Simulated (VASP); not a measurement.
OSZICAR of a VASP run on NaZn$_{35}$O$_{36}$:

**OSZICAR**
```
       N       E                     dE             d eps       ncg     rms          rms(c)
DAV:   1    -0.319007778843E+03   -0.31901E+03   -0.24437E-05  2424   0.379E-02    0.849E-03
RMM:   2    -0.319007777547E+03    0.12955E-05   -0.81605E-06  1722   0.721E-03    0.602E-03
RMM:   3    -0.319007777500E+03    0.46726E-07   -0.14835E-06  1168   0.284E-03    0.194E-03
RMM:   4    -0.319007777424E+03    0.76674E-07   -0.47325E-07  1132   0.135E-03
   1 F= -.31900778E+03 E0= -.31899358E+03  d E =-.283998E-01  mag=     1.0000
```

Task: Which electronic solver shows in the log?

Result: It is blocked Davidson (ALGO = Normal, or the opening steps of other solvers) and then RMM-DIIS (ALGO = Fast or VeryFast). The INCAR had ALGO = Fast.

Task: How was spin treated?

Result: Collinear spin (ISPIN = 2): the summary line carries one mag value, 1.00 μB in the cell.

Task: Can the final energy be trusted as converged?

Result: The calculation finished and met its thresholds. It stopped with EDIFF = 1E-6, NELM = 100 (PBE GGA, plane waves, VASP's PBE PAW potentials (set 64)).   The supercell is sampled at Γ alone, which is coarse: total energies, pressure and levels can be off, energies of defects by several tenths of an eV.

The cell is a supercell with a defect, built from ZnO (wurtzite): Na_Zn. The total moment is imposed (NUPDOWN), so this need not be the lowest spin state.
